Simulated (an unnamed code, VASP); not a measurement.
# GaSb in two plane-wave programs

Wanted: the spread between two codes on one cell, functional and k mesh. The cell is taken from a series of runs on this material, whose earlier steps may have relaxed, scaled, displaced or heated it; both programs get it as it stands.

Method: plane waves, with VASP 6.6.1 beside it; LDA, in the unnamed code.

**1. The structure**

The cell holds 2 atoms: 1 Ga and 1 Sb. Cell: a = 4.354 Å, b = 4.290 Å, c = 25.200 Å, α = 90.0°, β = 90.0°, γ = 120.5°. Vacuum lies along c.

As a file:

```xyz
2
Lattice="4.3540 0.0000 0.0000 -2.1770 3.6967 0.0000 0.0000 0.0000 25.2000" Properties=species:S:1:pos:R:3
Ga    0.0000    2.4562   10.3151
Sb    2.1770    1.2405    9.6849
```

**2. VASP: zone-centre phonons, LDA, pair 1**

Second derivatives magnify differences that forces hide, and they need a tight electronic threshold.

Lines of VASP's logs that name or quote its potential files are left out.

Contents of INCAR:

```
SYSTEM = GaSb
PREC = Accurate
ENCUT = 500
EDIFF = 1E-08
NELM = 120
ISMEAR = 0
SIGMA = 0.01
LREAL = .FALSE.
ALGO = Normal
GGA = PW92
NBANDS = 15
LORBIT = 11
LWAVE = .FALSE.
LCHARG = .FALSE.
ISIF = 2
IBRION = 8
LASPH = .TRUE.
GGA_COMPAT = .FALSE.
EFERMI = MIDGAP
NELMDL = -8
KPAR = 2
```

Contents of POSCAR:

```
GaSb
1.0
    4.3539768926      0.0000000000      0.0000000000
   -2.1769884463      3.6967201926      0.0000000000
    0.0000000000      0.0000000000     25.2000000000
Ga Sb
1 1
Direct
    0.3322096408      0.6644192816      0.4093274196
    0.6677903592      0.3355807184      0.3843233741
```

Contents of KPOINTS:

```
Automatic mesh
0
Gamma
9 9 1
0 0 0
```

The projector-augmented-wave data sets are Ga_d and Sb (LDA family, release 64).

Command:

```console
> mpirun -np 2 vasp_std
```

Numbers of over 12 decimals in the logs are rounded to 6 here.

Log:

```text
[banner, memory and clock lines left out]
running    2 mpi-ranks, on    1 nodes
 distrk:  each k-point on    1 cores,    2 groups
 distr:  one band on    1 cores,    1 groups

 POSCAR found type information on POSCAR GaSb
 POSCAR found :  2 types and       2 ions
|                                                                             |
|               ----> ADVICE to this user running VASP <----                  |
|                                                                             |
|     You enforced a specific xc type in the INCAR file but a different       |
|     [... a line on the potential file left out ...]
|     I HOPE YOU KNOW WHAT YOU ARE DOING!                                     |
|                                                                             |

 LDA part: xc-table for (Slater(with rela. corr.)+PW92), standard interpolation
 POSCAR, INCAR and KPOINTS ok, starting setup
 FFT: planning ... GRIDC
 FFT: planning ... GRID_SOFT
 FFT: planning ... GRID
 WAVECAR not read
 entering main loop
       N       E                     dE             d eps       ncg     rms          rms(c)
DAV:   1     0.706639326381E+02    0.70664E+02   -0.66834E+03   934   0.807E+02
DAV:   2    -0.187827474868E+01   -0.72542E+02   -0.69986E+02   933   0.166E+02
DAV:   3    -0.760036415100E+01   -0.57221E+01   -0.56965E+01   981   0.494E+01
DAV:   4    -0.780609215713E+01   -0.20573E+00   -0.20561E+00  1065   0.109E+01
DAV:   5    -0.781348722385E+01   -0.73951E-02   -0.73947E-02  1137   0.173E+00
DAV:   6    -0.781357935628E+01   -0.92132E-04   -0.92132E-04  1084   0.210E-01
DAV:   7    -0.781358427120E+01   -0.49149E-05   -0.49149E-05  1186   0.470E-02
DAV:   8    -0.781358433864E+01   -0.67434E-07   -0.67389E-07  1084   0.519E-03    0.313E+00
DAV:   9    -0.766400082423E+01    0.14958E+00   -0.20012E-01   974   0.517E+00    0.176E+00
DAV:  10    -0.761445954098E+01    0.49541E-01   -0.12745E-01   995   0.238E+00    0.421E-01
DAV:  11    -0.761179323573E+01    0.26663E-02   -0.15790E-02  1044   0.130E+00    0.161E-01
DAV:  12    -0.761163187666E+01    0.16136E-03   -0.16989E-03  1052   0.315E-01    0.584E-02
DAV:  13    -0.761181440967E+01   -0.18253E-03   -0.14801E-04  1162   0.121E-01    0.291E-02
DAV:  14    -0.761204041915E+01   -0.22601E-03   -0.46136E-04   967   0.863E-02    0.406E-02
[...]
DAV:  21    -0.761317725651E+01   -0.13312E-04   -0.45115E-07   981   0.176E-03    0.377E-04
DAV:  22    -0.761318658613E+01   -0.93296E-05   -0.45936E-07   911   0.170E-03    0.243E-04
DAV:  23    -0.761318758081E+01   -0.99468E-06   -0.13759E-08   830   0.605E-04    0.142E-04
DAV:  24    -0.761318813287E+01   -0.55207E-06   -0.11934E-08   732   0.310E-04    0.413E-05
DAV:  25    -0.761318822403E+01   -0.91158E-07   -0.29300E-10   844   0.114E-04    0.210E-05
DAV:  26    -0.761318826289E+01   -0.38861E-07    0.12497E-10   627   0.653E-05    0.867E-06
DAV:  27    -0.761318828581E+01   -0.22918E-07    0.27444E-10   690   0.492E-05    0.606E-06
DAV:  28    -0.761318828897E+01   -0.31641E-08    0.48402E-10   774   0.296E-05
   1 F= -.76131883E+01 E0= -.76131883E+01  d E =0.000000E+00
 Linear response reoptimize wavefunctions to high precision
DAV:   1    -0.761318829236E+01   -0.33806E-08    0.50950E-10   774   0.207E-05
DAV:   2    -0.761318829234E+01    0.13642E-10    0.53395E-10   753   0.111E-05
 Linear response DOF=           6
 Linear response progress:
  Degree of freedom:   1/  6
       N       E                     dE             d eps       ncg     rms          rms(c)
RMM:   1    -0.169172825176E+00   -0.16917E+00    0.33685E-03  1489   0.821E+00
RMM:   2    -0.167586713837E+00    0.15861E-02   -0.37876E-02  2197   0.141E+00    0.442E-02
RMM:   3    -0.167363021264E+00    0.22369E-03   -0.30874E-03  2376   0.386E-01    0.305E-02
RMM:   4    -0.167291157535E+00    0.71864E-04   -0.63124E-04  2450   0.150E-01    0.160E-02
RMM:   5    -0.167247260441E+00    0.43897E-04   -0.67848E-05  2474   0.549E-02    0.319E-03
RMM:   6    -0.167249746555E+00   -0.24861E-05   -0.11300E-05  2576   0.227E-02    0.154E-03
RMM:   7    -0.167253462785E+00   -0.37162E-05   -0.32427E-06  2595   0.107E-02    0.270E-04
RMM:   8    -0.167251769868E+00    0.16929E-05   -0.93410E-07  2553   0.529E-03    0.761E-05
RMM:   9    -0.167251445731E+00    0.32414E-06   -0.29561E-07  2580   0.276E-03    0.153E-04
RMM:  10    -0.167251659304E+00   -0.21357E-06   -0.87007E-08  2509   0.145E-03    0.768E-05
RMM:  11    -0.167252010049E+00   -0.35075E-06   -0.42247E-08  2625   0.807E-04    0.552E-05
RMM:  12    -0.167252117778E+00   -0.10773E-06   -0.78113E-09  2509   0.435E-04    0.969E-06
RMM:  13    -0.167252122719E+00   -0.49407E-08   -0.72939E-09  2423   0.249E-04    0.244E-05
 first order change of Fermi-energy   0.17390E-03
 force on displaced ion       1 direction 1 :  -9.244   0.005  -0.000
 Linear response progress:
  Degree of freedom:   2/  6
       N       E                     dE             d eps       ncg     rms          rms(c)
RMM:   1    -0.169114683070E+00   -0.16911E+00    0.56019E-03   912   0.826E+00
RMM:   2    -0.167508359162E+00    0.16063E-02   -0.37959E-02  1365   0.141E+00    0.445E-02
RMM:   3    -0.167245357514E+00    0.26300E-03   -0.30579E-03  1467   0.376E-01    0.299E-02
RMM:   4    -0.167145404830E+00    0.99953E-04   -0.61905E-04  1512   0.149E-01    0.148E-02
[...]
RMM:  15    -0.167115116844E+00    0.17237E-07   -0.27206E-09  1464   0.903E-05    0.888E-06
RMM:  16    -0.167115209707E+00   -0.92863E-07   -0.30076E-09  1451   0.644E-05    0.131E-05
RMM:  17    -0.167115193292E+00    0.16416E-07    0.10462E-09  1500   0.438E-05    0.769E-06
RMM:  18    -0.167115186290E+00    0.70012E-08   -0.89580E-10  1425   0.340E-05    0.691E-06
 first order change of Fermi-energy   0.21217E-02
 force on displaced ion       1 direction 2 :  -0.000  -9.452   0.048
 Linear response progress:
  Degree of freedom:   3/  6
       N       E                     dE             d eps       ncg     rms          rms(c)
RMM:   1    -0.173311388505E+00   -0.17331E+00    0.25741E-01   913   0.903E+00
RMM:   2    -0.175031206474E+00   -0.17198E-02   -0.21094E-02  1292   0.125E+00    0.395E-02
RMM:   3    -0.175648328473E+00   -0.61712E-03   -0.54905E-03  1355   0.527E-01    0.248E-02
RMM:   4    -0.175683148253E+00   -0.34820E-04   -0.15022E-03  1517   0.229E-01    0.152E-02
RMM:   5    -0.175686925661E+00   -0.37774E-05   -0.78570E-05  1499   0.627E-02    0.714E-03
RMM:   6    -0.175699367690E+00   -0.12442E-04   -0.12927E-05  1539   0.295E-02    0.146E-03
RMM:   7    -0.175693907844E+00    0.54598E-05   -0.33983E-06  1560   0.132E-02    0.102E-03
RMM:   8    -0.175694618846E+00   -0.71100E-06   -0.10688E-06  1474   0.607E-03    0.477E-04
RMM:   9    -0.175698913358E+00   -0.42945E-05   -0.51232E-07  1557   0.307E-03    0.327E-04
RMM:  10    -0.175701876805E+00   -0.29634E-05   -0.46488E-07  1428   0.195E-03    0.189E-04
RMM:  11    -0.175702570935E+00   -0.69413E-06   -0.15717E-07  1481   0.107E-03    0.981E-05
RMM:  12    -0.175702599632E+00   -0.28697E-07   -0.10286E-07  1460   0.809E-04    0.985E-05
RMM:  13    -0.175703043216E+00   -0.44358E-06   -0.16684E-08  1450   0.369E-04    0.486E-05
RMM:  14    -0.175703035415E+00    0.78001E-08   -0.89027E-09  1397   0.285E-04    0.306E-05
 first order change of Fermi-energy   0.11865E+01
 force on displaced ion       1 direction 3 :   0.000   0.050  -2.415
 Linear response progress:
  Degree of freedom:   4/  6
       N       E                     dE             d eps       ncg     rms          rms(c)
RMM:   1    -0.301959563995E-01   -0.30196E-01   -0.63611E-04  2433   0.144E+00
RMM:   2    -0.263827844558E-01    0.38132E-02   -0.44904E-03  2245   0.425E-01    0.736E-02
RMM:   3    -0.264524390963E-01   -0.69655E-04   -0.34056E-04  2467   0.127E-01    0.363E-02
RMM:   4    -0.264912969630E-01   -0.38858E-04   -0.41535E-05  2447   0.463E-02    0.940E-03
RMM:   5    -0.265149768092E-01   -0.23680E-04   -0.74606E-06  2632   0.186E-02    0.278E-03
RMM:   6    -0.265082505289E-01    0.67263E-05   -0.13217E-06  2519   0.685E-03    0.957E-04
RMM:   7    -0.265086432523E-01   -0.39272E-06   -0.28644E-07  2676   0.263E-03    0.360E-04
RMM:   8    -0.265088922166E-01   -0.24896E-06   -0.50610E-08  2530   0.103E-03    0.559E-05
RMM:   9    -0.265090548070E-01   -0.16259E-06   -0.51447E-09  2703   0.401E-04    0.266E-05
RMM:  10    -0.265090303997E-01    0.24407E-07   -0.69328E-10  2538   0.178E-04    0.821E-06
RMM:  11    -0.265090412370E-01   -0.10837E-07   -0.55301E-10  2706   0.813E-05    0.958E-06
RMM:  12    -0.265090404668E-01    0.77021E-09   -0.45897E-10  2549   0.387E-05    0.543E-06
 first order change of Fermi-energy  -0.22977E-03
 force on displaced ion       2 direction 1 :  -9.244   0.007  -0.001
 Linear response progress:
  Degree of freedom:   5/  6
       N       E                     dE             d eps       ncg     rms          rms(c)
RMM:   1    -0.301698937547E-01   -0.30170E-01   -0.29567E-03  1465   0.144E+00
RMM:   2    -0.262205788851E-01    0.39493E-02   -0.46385E-03  1369   0.435E-01    0.732E-02
RMM:   3    -0.263133945981E-01   -0.92816E-04   -0.36465E-04  1506   0.127E-01    0.361E-02
RMM:   4    -0.263487379123E-01   -0.35343E-04   -0.59888E-05  1491   0.465E-02    0.947E-03
RMM:   5    -0.263712391076E-01   -0.22501E-04   -0.11883E-05  1608   0.193E-02    0.300E-03
RMM:   6    -0.263647624676E-01    0.64766E-05   -0.15204E-06  1530   0.688E-03    0.110E-03
RMM:   7    -0.263646730894E-01    0.89378E-07   -0.33164E-07  1615   0.266E-03    0.368E-04
RMM:   8    -0.263649849773E-01   -0.31189E-06   -0.94453E-09  1535   0.107E-03    0.795E-05
RMM:   9    -0.263651346936E-01   -0.14972E-06   -0.36960E-08  1653   0.425E-04    0.225E-05
RMM:  10    -0.263651165983E-01    0.18095E-07   -0.11522E-08  1500   0.191E-04    0.800E-06
RMM:  11    -0.263651373080E-01   -0.20710E-07   -0.48615E-09  1636   0.889E-05    0.695E-06
RMM:  12    -0.263651368225E-01    0.48547E-09   -0.94295E-10  1541   0.403E-05    0.660E-06
 first order change of Fermi-energy  -0.19308E-02
 force on displaced ion       2 direction 2 :  -0.000  -9.421   0.057
 Linear response progress:
  Degree of freedom:   6/  6
       N       E                     dE             d eps       ncg     rms          rms(c)
RMM:   1    -0.435992684879E-01   -0.43599E-01    0.28962E-02  1424   0.121E+00
RMM:   2    -0.437035524158E-01   -0.10428E-03   -0.23934E-03  1439   0.281E-01    0.432E-02
RMM:   3    -0.436713893237E-01    0.32163E-04   -0.17356E-04  1554   0.858E-02    0.209E-02
RMM:   4    -0.436351158392E-01    0.36273E-04   -0.35112E-05  1548   0.377E-02    0.760E-03
RMM:   5    -0.436203632757E-01    0.14753E-04   -0.69872E-06  1642   0.151E-02    0.342E-03
RMM:   6    -0.436136275864E-01    0.67357E-05   -0.15756E-06  1525   0.669E-03    0.989E-04
RMM:   7    -0.436129637030E-01    0.66388E-06   -0.34394E-07  1575   0.297E-03    0.658E-04
RMM:   8    -0.436135529992E-01   -0.58930E-06   -0.20006E-07  1511   0.182E-03    0.309E-04
RMM:   9    -0.436138268687E-01   -0.27387E-06   -0.10623E-07  1460   0.125E-03    0.243E-04
RMM:  10    -0.436142358310E-01   -0.40896E-06   -0.20951E-07  1455   0.108E-03    0.133E-04
RMM:  11    -0.436144703946E-01   -0.23456E-06   -0.27252E-08  1492   0.527E-04    0.725E-05
RMM:  12    -0.436146970323E-01   -0.22664E-06   -0.25450E-08  1535   0.335E-04    0.549E-05
RMM:  13    -0.436147433380E-01   -0.46306E-07   -0.14440E-08  1443   0.298E-04    0.333E-05
RMM:  14    -0.436148082946E-01   -0.64957E-07   -0.11190E-08  1446   0.190E-04    0.176E-05
RMM:  15    -0.436147980002E-01    0.10294E-07   -0.46231E-10  1619   0.561E-05    0.888E-06
RMM:  16    -0.436148066381E-01   -0.86379E-08   -0.87369E-10  1501   0.610E-05    0.473E-06
 first order change of Fermi-energy  -0.11873E+01
 force on displaced ion       2 direction 3 :  -0.000   0.061  -2.427
 Linear response finished
```

From OUTCAR (step 2):

```text
ion  position               nearest neighbor table
   1  0.332  0.664  0.409-   2 2.56   2 2.57   2 2.57
   2  0.668  0.336  0.384-   1 2.56   1 2.57   1 2.57

  LATTYP: Found a base centered orthorhombic cell.
 ALAT       =     4.3539768926
 B/A-ratio  =     1.6980890270
 C/A-ratio  =     5.7878120674

 Subroutine GETGRP returns: Found  2 space group operations
 (whereof  2 operations were pure point group operations)

The static configuration has the point symmetry C_1h.

 Found     25 irreducible k-points:

   k-points           NKPTS =     25   k-points in BZ     NKDIM =     25   number of bands    NBANDS=     15

   dimension x,y,z NGX =    32 NGY =   32 NGZ =  192
   dimension x,y,z NGXF=    64 NGYF=   64 NGZF=  384

   ENCUT  =  500.0 eV  36.75 Ry    6.06 a.u.   7.94  7.82 45.95*2*pi/ulx,y,z

   NELECT =      18.0000    total number of electrons

 k-points in reciprocal lattice and weights: Automatic mesh
   0.00000000  0.00000000  0.00000000       0.012
   0.11111111 -0.00000000  0.00000000       0.049
   0.22222222 -0.00000000  0.00000000       0.049
   0.33333333 -0.00000000  0.00000000       0.049
   0.44444444 -0.00000000  0.00000000       0.049
   0.00000000  0.11111111  0.00000000       0.025
   0.11111111  0.11111111  0.00000000       0.049
   0.22222222  0.11111111  0.00000000       0.049
   0.33333333  0.11111111  0.00000000       0.049
[...]
0.00000000  0.44444444  0.00000000       0.025
   0.11111111  0.44444444  0.00000000       0.025

 average (electrostatic) potential at core
       1 -75.0235       2 -96.5390

  Total       -0.7588025     -0.2299035      0.0039792      0.0000000     -0.0004258      0.0000000
  in kB       -2.9973404     -0.9081402      0.0157182      0.0000000     -0.0016821      0.0000000
  external PRESSURE =      -1.2965875 kB  Pullay stress =       0.0000000 kB

  energy-cutoff  :      500.00
  volume of cell :      405.60
      direct lattice vectors                 reciprocal lattice vectors
     4.353976893  0.000000000  0.000000000     0.229675082  0.135255030  0.000000000
    -2.176988446  3.696720193  0.000000000     0.000000000  0.270510060  0.000000000
     0.000000000  0.000000000 25.200000000     0.000000000  0.000000000  0.039682540

 POSITION                                       TOTAL-FORCE (eV/Angst)
 -----------------------------------------------------------------------------------
      0.00000      2.45617     10.31505        -0.000000     -0.000430      0.011581
      2.17699      1.24055      9.68495         0.000000      0.000430     -0.011581
 -----------------------------------------------------------------------------------
    total drift:                               -0.000001      0.000180      0.000494

 Eigenvectors and eigenvalues of the dynamical matrix
 ----------------------------------------------------

   1 f  =    7.214424 THz    45.329565 2PiTHz  240.647292 cm-1    29.836448 meV
             X         Y         Z           dx          dy          dz
      0.000000  2.456172 10.315051     0.000000   -0.797865    0.005834
      2.176988  1.240548  9.684949    -0.000000    0.602789   -0.004775

   2 f  =    7.138557 THz    44.852876 2PiTHz  238.116630 cm-1    29.522686 meV
             X         Y         Z           dx          dy          dz
      0.000000  2.456172 10.315051     0.797395    0.000000   -0.000000
      2.176988  1.240548  9.684949    -0.603458   -0.000000    0.000000

   3 f  =    3.651422 THz    22.942562 2PiTHz  121.798334 cm-1    15.101062 meV
             X         Y         Z           dx          dy          dz
      0.000000  2.456172 10.315051    -0.000000   -0.006531   -0.796679
      2.176988  1.240548  9.684949    -0.000000    0.003853    0.604355

   4 f/i=    0.000156 THz     0.000979 2PiTHz    0.005200 cm-1     0.000645 meV
             X         Y         Z           dx          dy          dz
      0.000000  2.456172 10.315051     0.603458    0.000000    0.000000
      2.176988  1.240548  9.684949     0.797395    0.000000    0.000000

   5 f/i=    0.004734 THz     0.029747 2PiTHz    0.157921 cm-1     0.019580 meV
             X         Y         Z           dx          dy          dz
      0.000000  2.456172 10.315051     0.000000   -0.048181   -0.602368
      2.176988  1.240548  9.684949     0.000000   -0.064235   -0.794170

   6 f/i=    0.006566 THz     0.041257 2PiTHz    0.219027 cm-1     0.027156 meV
             X         Y         Z           dx          dy          dz
      0.000000  2.456172 10.315051    -0.000000    0.600872   -0.049214
      2.176988  1.240548  9.684949    -0.000000    0.795302   -0.063452

 ELASTIC MODULI CONTR FROM IONIC RELAXATION (kBar)
 Direction    XX          YY          ZZ          XY          YZ          ZX
 --------------------------------------------------------------------------------
 XX         -33.6603     13.3594     -6.7858      0.0000    -14.2594      0.0000
 YY          13.3594    -39.6079     -7.0105     -0.0000     15.9890     -0.0000
 ZZ          -6.7858     -7.0105     -4.1127      0.0000      0.0472      0.0000
 XY           0.0000     -0.0000      0.0000    -19.1246      0.0000    -17.4021
 YZ         -14.2594     15.9890      0.0472      0.0000     -9.1510      0.0000
 ZX           0.0000     -0.0000      0.0000    -17.4021      0.0000    -15.8348
 --------------------------------------------------------------------------------
```

Energies printed during the response cycles are not total energies of the cell.

(Continued in part 2 of 3.)

[Lines on the potential files, build, host, timing and source positions are cut from VASP's logs without a mark.]

[Logs are printed without paths, hosts, clocks, repeated set-up lines and the standing remarks that a program may print on its own settings, such as how far it seeks lower states.]

[Hosts, paths, dates, database ids (printed as entryN), source tags and the programs' standing remarks are cut or masked in the printed files.]

[VASP runs that did not converge can be left out without a line of their own.]
